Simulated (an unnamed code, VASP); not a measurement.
# Cross-check of Pt (Pt(111) film of 3 layers) between VASP and the unnamed code

Aim: how closely do two programs agree when they are given the same cell, functional and k mesh? The cell is taken from a series of runs on this material, whose earlier steps may have relaxed, scaled, displaced or heated it; both programs get it as it stands.

Method: plane waves, with VASP 6.6.1 beside it; PBE, in the unnamed code.

## (1) Set-up

The cell holds 3 atoms: 3 Pt. Cell: a = 2.772 Å, b = 2.772 Å, c = 15.526 Å, α = 90.0°, β = 90.0°, γ = 120.0°. It derives from Pt. Vacuum lies along c.

## (2) the unnamed code: single point, PBE

The unnamed code runs on its default PAW (the set named soft_2) files.

A single point takes one fixed geometry, so differences don't come from the geometry; what else differs is listed under the comparison.

Contents of input.yaml:

```yaml
crystal:
  lattice:
    - [2.77186, 0.0, 0.0]
    - [-1.38593, 2.4005, 0.0]
    - [0.0, 0.0, 15.52643]
  atoms:
    - { symbol: Pt, position: [0.0, 0.0, 0.35423477] }
    - { symbol: Pt, position: [0.33333333, 0.66666667, 0.5] }
    - { symbol: Pt, position: [0.66666667, 0.33333333, 0.64576523] }
  periodic: [true, true, false]
kpoints:
  mp_grid: { grid: [9, 9, 1] }
hamiltonian:
  xc: pbe
scf:
  occupations: { method: gaussian, width: 0.1 }
output:
  forces: true
  stress: true
  eigenvalues: true
```

Launch:

```console
$ dft run input.yaml --threads 4 --pin off --max-ram 16384MiB --backend cpu --events-out ev --progress --plain --runs-dir out
```

Numbers of over 12 decimals in the logs are rounded to 6 here.

The log of the run:

```text
Warning: crystal.periodic: the lattice vector that does not repeat stood 0.000° off the slab's normal, 15.526 Å along it as the deck builds it. The run solves the slab on a vector along the normal, 32.853 Å long, with every atom where it was (on the deck's vector they left 11.00 Å outside them, and the widest stretch free of ions among them is 2.26 Å). A fractional position that the run reports is one of the run's ce [...]
crystal.periodic: the lattice vector that does not repeat stood 0.000° off the slab's normal, 15.526 Å along it as the deck builds it. The run solves the slab on a vector along the normal, 32.853 Å long, with every atom where it was (on the deck's vector they left 11.00 Å outside them, and the widest stretch free of ions among them is 2.26 Å). A fractional position that the run reports is one of the run's cell, which [...]
Engine: dft, aarch64-unknown-linux-gnu
Pseudopotentials: kind: paw
Pseudopotential: Pt, paw, valence charge 18, recommended cutoff 420 eV (normal), Pt.paw
Functional definition: PBE
  parameter kappa = 0.804
  parameter beta = 0.066725
  exchange = pbe_x(kappa = kappa, mu = beta*pi^2/3)
  correlation = pbe_c(beta = beta)
Crystal: 3 atoms, lattice volume = 218.598 Å³
Basis set: ecut = 420 eV, 4321 PW (Γ), exchange–correlation on 40×40×450 points (8 copies of the dense FFT grid, shifted against one another)
Bands: 33, of which v1, the nominal top of the filled ones, is band 27 counted from 1 (26 counted from 0)
Symmetry: 12 space group operations
Space group: P-3m1 (ITA 164), of the structure as read, at distance tolerance 6.0e-5 Å
k-points: 12 of 81
Non-local potential: Pt, projectors of the file, l = 0: 3, l = 1: 2, l = 2: 2, l = 3: 1
PAW form: soft (Blöchl's): semilocal exchange-correlation on the pseudo side does not see the compensation charge
PAW one-centre angular grid: Pt, 590 points (default); XC on 64 Gauss nodes
Initial density: superposition of atomic densities (neutral atoms: chi_scale 0, normalization atom), corrected by the library's trained network
Initial wavefunctions: pseudopotential atomic-orbital guess
Functional: x = pbe(κ = 0.804, μ = 0.219515), c = pbe(β = 0.066725)
SCF iter   1: F=—  HF=-37567.855261 eV  |F-HF|=—  |Δ(HF+E_count)|=         —  Δρ=8.00e-3  dr2=2.61e-1  ethr=1.77e-3  ⟨swp⟩=14.1  Hψ=3008  notcnv=0
preconditioner: auto → LDOS  [metal: Δε(μ)=0.045 eV  Ē_g=7.542 eV  σ=0.100 eV  W_gap=0.25  n_scr=22 (ndim 8)  ℏωp=13.8 eV  f_vac=0.741  D(μ)=4.51/eV (n_scr^D=20)  β→1.0]
SCF iter   2: F=—  HF=-37567.843485 eV  |F-HF|=—  |Δ(HF+E_count)|=   1.18e-2  Δρ=4.15e-3  dr2=4.38e-2  ethr=4.84e-4  ⟨swp⟩=4.0  Hψ=899  notcnv=0  defer=10
SCF iter   3: F=—  HF=-37567.839943 eV  |F-HF|=—  |Δ(HF+E_count)|=   3.54e-3  Δρ=1.64e-3  dr2=4.02e-2  ethr=8.11e-5  ⟨swp⟩=3.2  Hψ=885  notcnv=0  defer=10
SCF iter   4: F=—  HF=-37567.837940 eV  |F-HF|=—  |Δ(HF+E_count)|=   2.00e-3  Δρ=1.20e-3  dr2=1.87e-2  ethr=7.44e-5  ⟨swp⟩=1.2  Hψ=406  notcnv=0  defer=10
SCF iter   5: F=—  HF=-37567.837274 eV  |F-HF|=—  |Δ(HF+E_count)|=   6.66e-4  Δρ=3.61e-4  dr2=4.97e-4  ethr=3.47e-5  ⟨swp⟩=2.7  Hψ=573  notcnv=0  defer=10
SCF iter   6: F=—  HF=-37567.837411 eV  |F-HF|=—  |Δ(HF+E_count)|=   1.37e-4  Δρ=1.29e-4  dr2=6.52e-5  ethr=9.21e-7  ⟨swp⟩=3.0  Hψ=845  notcnv=0  defer=10
SCF iter   7: F=—  HF=-37567.837400 eV  |F-HF|=—  |Δ(HF+E_count)|=   1.10e-5  Δρ=5.50e-5  dr2=2.58e-5  ethr=1.21e-7  ⟨swp⟩=3.2  Hψ=839  notcnv=0  defer=9
SCF iter   8: F=—  HF=-37567.837398 eV  |F-HF|=—  |Δ(HF+E_count)|=   2.35e-6  Δρ=2.11e-5  dr2=3.53e-6  ethr=4.78e-8  ⟨swp⟩=3.2  Hψ=798  notcnv=0  defer=9
SCF iter   9: F=—  HF=-37567.837397 eV  |F-HF|=—  |Δ(HF+E_count)|=   4.88e-7  Δρ=4.95e-6  dr2=1.12e-7  ethr=6.53e-9  ⟨swp⟩=3.3  Hψ=831  notcnv=0  defer=9
SCF iter  10: F=-37567.837397 eV  HF=-37567.837397 eV  |F-HF|=5.93e-9  |Δ(HF+E_count)|=   8.20e-9  Δρ=1.66e-6  dr2=4.95e-9  ethr=1.85e-10  ⟨swp⟩=17.5  Hψ=2486  notcnv=0
SCF 1 converged in 10 iterations: F = -37567.837397 eV  dr2 = 4.95e-9
  greatest PAW one-centre occupation: 1.000 electrons in one spin orbital (limit 2), on the Pt atom at site 1 (counted from 0), in its partial waves of l = 0
SCF converged after 10 iterations
Free energy (F): -37567.837397 eV
Harris-Foulkes:  -37567.837397 eV  (|F-HF|=5.93e-9)
Internal energy: -37567.807571 eV  (E = F + TS)
E sigma→0 (E₀):  -37567.822484 eV
Entropy (-TS):   -0.029826 eV (-9.942 meV/atom)
Fermi energy:    -5.810922 eV
--- Per-component energies (eV) ---
  E_band       = -1938.581756
  E_kinetic    = 1910.013371
  E_local      = -243748.984219  (includes V_loc(G=0)·N_el)
  E_nonlocal   = 600.315685
  E_hartree    = 120535.799865
  E_xc         = -783.201106
  E_vxc        = -905.479901  (∫ρ·V_xc dr)
  E_paw        = -28362.225096  (= ΣΔE_a)
  E_vpaw       = -866.042317  (= ΣTr[D̂ρ^β])
  E_aug_tail   = 0.000594  (compensation charges beyond the density's cutoff)
  E_ewald      = 112280.473335
  E_smearing   = -0.029826  (= −TS)
  E_closure    = -0.000000  (closes the sum)
  Σ components = -37567.837397   (vs F -37567.837397, Δ=0.00e0)
--- Forces (eV/Å), atoms counted from 1 ---
  atom   1  Pt    -0.00000000     0.00000000    -0.52718490
  atom   2  Pt     0.00000000    -0.00000000     0.00000000
  atom   3  Pt     0.00000000    -0.00000000     0.52718490
  max |Σ_I F_I| component: 4.16e-17 eV/Å
--- 2D stress c σ (N/m, compression-positive) ---
       -4.918962      -0.000000       0.000000
        0.000000      -4.918962       0.000000
        0.000000       0.000000       0.000000
  P = ½ c Tr σ = -4.9190 N/m
--- Band table (eV; the first three rows and the last of 12) ---
  k-point 0: bands = [... 23 lower, -7.2485, -7.2485, -6.5402, -6.5039, -6.5039, -5.7985, -5.7985, -4.9797, ... 2 higher]
  k-point 1: bands = [... 23 lower, -7.6261, -7.3646, -7.2351, -6.7108, -6.5132, -5.7867, -5.3926, -3.4971, ... 2 higher]
  k-point 2: bands = [... 23 lower, -7.7026, -7.5198, -7.2180, -6.5780, -6.5526, -5.7629, -4.2899, -1.5361, ... 2 higher]
  k-point 11: bands = [... 23 lower, -7.4705, -6.1733, -6.1733, -6.0447, -0.7042, -0.5073, -0.5073, 1.5723, ... 2 higher]
```

The job ended after 2.5 s (4 threads of Arm Neoverse V1, shared host; peak memory 0.53 GiB).

The column dr2 measures how far the density is from self-consistency, as an energy; F and HF (Harris–Foulkes) agree once it is small.

## (3) VASP: single point, PBE

The same cell, functional, mesh and smearing now go to VASP, with its own data sets.

Lines of VASP's logs that name or quote its potential files are left out.

Contents of INCAR:

```
SYSTEM = Pt
PREC = Accurate
ENCUT = 400
EDIFF = 1E-06
NELM = 120
ISMEAR = 0
SIGMA = 0.1
LREAL = .FALSE.
ALGO = Normal
GGA = PE
NBANDS = 21
LASPH = .TRUE.
LORBIT = 11
LWAVE = .FALSE.
LCHARG = .FALSE.
ISIF = 2
LDIPOL = .TRUE.
IDIPOL = 3
DIPOL = 0.5 0.5 0.5
LVHAR = .TRUE.
GGA_COMPAT = .FALSE.
NELMDL = -8
```

Contents of POSCAR:

```
Pt
1.0
    2.7718600000      0.0000000000      0.0000000000
   -1.3859300000      2.4005000000      0.0000000000
    0.0000000000      0.0000000000     15.5264300000
Pt
3
Direct
    0.0000000067      0.0000000033      0.3542347700
    0.3333333400      0.6666666700      0.5000000000
    0.6666666733      0.3333333367      0.6457652300
```

Contents of KPOINTS:

```
Automatic mesh
0
Gamma
9 9 1
0 0 0
```

PAW data sets: Pt (PBE family, release 64).

Launch:

```console
$ mpirun -np 1 vasp_std
```

The log of the run:

```text
[banner, memory and clock lines left out]
running    1 mpi-ranks, on    1 nodes
 distrk:  each k-point on    1 cores,    1 groups
 distr:  one band on    1 cores,    1 groups

 POSCAR found type information on POSCAR Pt
 POSCAR found :  1 types and       3 ions
 LDA part: xc-table for (Slater+PW92), standard interpolation
 POSCAR, INCAR and KPOINTS ok, starting setup
 FFT: planning ... GRIDC
 FFT: planning ... GRID_SOFT
 FFT: planning ... GRID
 WAVECAR not read
 entering main loop
       N       E                     dE             d eps       ncg     rms          rms(c)
DAV:   1     0.156464266125E+03    0.15646E+03   -0.12026E+04   520   0.101E+03
DAV:   2    -0.121040986037E+02   -0.16857E+03   -0.15506E+03   627   0.229E+02
DAV:   3    -0.181478995895E+02   -0.60438E+01   -0.55224E+01   569   0.424E+01
DAV:   4    -0.182461592244E+02   -0.98260E-01   -0.98142E-01   597   0.598E+00
DAV:   5    -0.182483675609E+02   -0.22083E-02   -0.22081E-02   603   0.838E-01
DAV:   6    -0.182484577674E+02   -0.90206E-04   -0.90206E-04   700   0.155E-01
DAV:   7    -0.182484594919E+02   -0.17246E-05   -0.17247E-05   542   0.173E-02
DAV:   8    -0.182484595774E+02   -0.85527E-07   -0.85452E-07   407   0.359E-03    0.183E+01
DAV:   9    -0.173304776388E+02    0.91798E+00   -0.43372E+00   574   0.145E+01    0.122E+01
DAV:  10    -0.187980990490E+02   -0.14676E+01   -0.11663E+01   542   0.265E+01    0.129E+01
DAV:  11    -0.171474086281E+02    0.16507E+01   -0.99071E+00   559   0.222E+01    0.273E+00
DAV:  12    -0.170979638065E+02    0.49445E-01   -0.24159E-01   545   0.416E+00    0.706E-01
DAV:  13    -0.170958117153E+02    0.21521E-02   -0.14546E-02   584   0.895E-01    0.605E-01
DAV:  14    -0.170951316506E+02    0.68006E-03   -0.56722E-03   539   0.516E-01    0.233E-01
DAV:  15    -0.170949391363E+02    0.19251E-03   -0.62764E-04   589   0.196E-01    0.822E-02
DAV:  16    -0.170948901589E+02    0.48977E-04   -0.12670E-04   552   0.709E-02    0.153E-02
DAV:  17    -0.170948859240E+02    0.42349E-05   -0.11914E-05   595   0.216E-02    0.808E-03
DAV:  18    -0.170948834978E+02    0.24262E-05   -0.22698E-06   363   0.122E-02    0.552E-03
DAV:  19    -0.170948833427E+02    0.15506E-06   -0.46354E-07   345   0.402E-03
   1 F= -.17094883E+02 E0= -.17079683E+02  d E =-.304004E-01
```

OUTCAR, selected parts (step 3):

```text
ion  position               nearest neighbor table
   1  0.000  0.000  0.354-   2 2.77   2 2.77   2 2.77
   2  0.333  0.667  0.500-   1 2.77   3 2.77   3 2.77   1 2.77   1 2.77   3 2.77
   3  0.667  0.333  0.646-   2 2.77   2 2.77   2 2.77

  LATTYP: Found a hexagonal cell.
 ALAT       =     2.7718600000
 C/A-ratio  =     5.6014481251

 Subroutine GETGRP returns: Found 12 space group operations
 (whereof  6 operations were pure point group operations)

The static configuration has the point symmetry C_3v.
 The point group associated with its full space group is D_3d.

 Found     12 irreducible k-points:

   k-points           NKPTS =     12   k-points in BZ     NKDIM =     12   number of bands    NBANDS=     21

   dimension x,y,z NGX =    18 NGY =   18 NGZ =  108
   dimension x,y,z NGXF=    36 NGYF=   36 NGZF=  216

   ENCUT  =  400.0 eV  29.40 Ry    5.42 a.u.   4.52  4.52 25.32*2*pi/ulx,y,z

   NELECT =      30.0000    total number of electrons

 k-points in reciprocal lattice and weights: Automatic mesh
   0.00000000  0.00000000  0.00000000       0.012
   0.11111111  0.00000000  0.00000000       0.074
   0.22222222  0.00000000  0.00000000       0.074
   0.33333333 -0.00000000  0.00000000       0.074
   0.44444444  0.00000000  0.00000000       0.074
   0.11111111  0.11111111  0.00000000       0.074
   0.22222222  0.11111111  0.00000000       0.148
   0.33333333  0.11111111  0.00000000       0.148
   0.44444444  0.11111111  0.00000000       0.074
   0.22222222  0.22222222  0.00000000       0.074
   0.33333333  0.22222222  0.00000000       0.148
   0.33333333  0.33333333  0.00000000       0.025

 dipolmoment           0.000000      0.000000      0.000000 electrons x Angstroem

 average (electrostatic) potential at core
       1 -72.0531       2 -72.6052       3 -72.0531

 E-fermi :   1.5804

 k-point     1 :       0.0000    0.0000    0.0000
  band No.  band energies     occupation
    ...
     14       0.8612      2.00000
     15       0.8900      2.00000
     16       0.8900      2.00000
     17       1.5931      0.85701
     18       1.5931      0.85699
     19       2.4269      0.00000
     20       6.8424      0.00000
     21       8.1094      0.00000

 k-point     2 :       0.1111    0.0000    0.0000
  band No.  band energies     occupation
    ...
     13       0.0303      2.00000
     14       0.1628      2.00000
     15       0.6872      2.00000
     16       0.8810      2.00000
     17       1.6047      0.73086
     18       2.0033      0.00000
     19       3.9045      0.00000
     20       7.1337      0.00000
     21       8.4794      0.00000

 k-point     3 :       0.2222    0.0000    0.0000
  band No.  band energies     occupation
    ...
     12      -0.3029      2.00000
     13      -0.1366      2.00000
     14       0.1693      2.00000
     15       0.8160      2.00000
     16       0.8457      2.00000
     17       1.6281      0.49967
     18       3.1047      0.00000
     19       5.8696      0.00000
     20       7.9824      0.00000
     21       9.5553      0.00000

  Total       -2.1660398     -2.1660377      2.2586551     -0.0000000      0.0000000      0.0000000
  in kB      -33.5917328    -33.5916998     35.0280442     -0.0000000      0.0000000      0.0000000
  external PRESSURE =     -10.7184628 kB  Pullay stress =       0.0000000 kB

  energy-cutoff  :      400.00
  volume of cell :      103.31
      direct lattice vectors                 reciprocal lattice vectors
     2.771860000  0.000000000  0.000000000     0.360768581  0.208289940  0.000000000
    -1.385930000  2.400500000  0.000000000     0.000000000  0.416579879  0.000000000
     0.000000000  0.000000000 15.526430000     0.000000000  0.000000000  0.064406306

 POSITION                                       TOTAL-FORCE (eV/Angst)
 -----------------------------------------------------------------------------------
      0.00000      0.00000      5.50000         0.000000      0.000000     -0.505695
      0.00000      1.60033      7.76321         0.000000      0.000000     -0.000000
      1.38593      0.80017     10.02643        -0.000000     -0.000000      0.505695
 -----------------------------------------------------------------------------------
    total drift:                               -0.000009     -0.000005     -0.000001

  FREE ENERGIE OF THE ION-ELECTRON SYSTEM (eV)
  ---------------------------------------------------
  free  energy   TOTEN  =       -17.0948833427 eV

  energy  without entropy=      -17.0644829120  energy(sigma->0) =      -17.07968313

 vacuum level on the upper side and lower side of the slab         7.398         7.398

 total charge
# of ion       s       p       d       tot
------------------------------------------
    1        0.646   0.471   8.009   9.126
    2        0.626   0.597   8.028   9.250
    3        0.646   0.471   8.009   9.126
--------------------------------------------------
tot          1.918   1.540  24.045  27.503

[... 3 further parts left out ...]
```

The run ends at a pressure of -1.07 GPa, with forces up to 0.51 eV/Å.

## (4) Comparison

Known differences besides the potentials themselves: the unnamed code cuts the interaction across the vacuum, VASP repeats the sheet with a dipole correction (LDIPOL); the data sets hold 54 valence electrons in the unnamed code (on its default PAW (the set named soft_2) files) and 30 in VASP; the cutoff is 420 eV in the unnamed code and 400 eV in VASP. Total energies have different zeros and are not compared.

Forces (eV/Å; atoms numbered as in POSCAR):

| atom | unnamed code x, y, z | VASP x, y, z |
| --- | --- | --- |
| Pt1 | 0.000, 0.000, -0.527 | 0.000, 0.000, -0.506 |
| Pt2 | 0.000, 0.000, 0.000 | 0.000, 0.000, 0.000 |
| Pt3 | 0.000, 0.000, 0.527 | 0.000, 0.000, 0.506 |

The forces differ by 10 meV/Å r.m.s., which is 4.2 % of the r.m.s. force of 0.238 eV/Å (both taken over all components). Where the cell holds vacuum, a pressure given here is an average over it and none of the material.

## (5) What came out

* r.m.s. force difference (single point, PBE): 4.2 % of the r.m.s. force

The r.m.s. force difference is 4.2 % of the r.m.s. force (single point, PBE), beyond the 3 % picked in this series as the mark of a large difference. The data sets hold unlike numbers of valence electrons (54 in the unnamed code and 30 in VASP), so part of the differences may come from the potentials. Such differences can come from data sets, numerical settings and the points named under the comparisons, not from the functional's error against experiment.

[Lines on the potential files, build, host, timing and source positions are cut from VASP's logs without a mark.]

[Logs are printed without paths, hosts, clocks, repeated set-up lines and the standing remarks that a program may print on its own settings, such as how far it seeks lower states.]

[Hosts, paths, dates, database ids (printed as entryN), source tags and the programs' standing remarks are cut or masked in the printed files.]

[VASP runs that did not converge can be left out without a line of their own.]
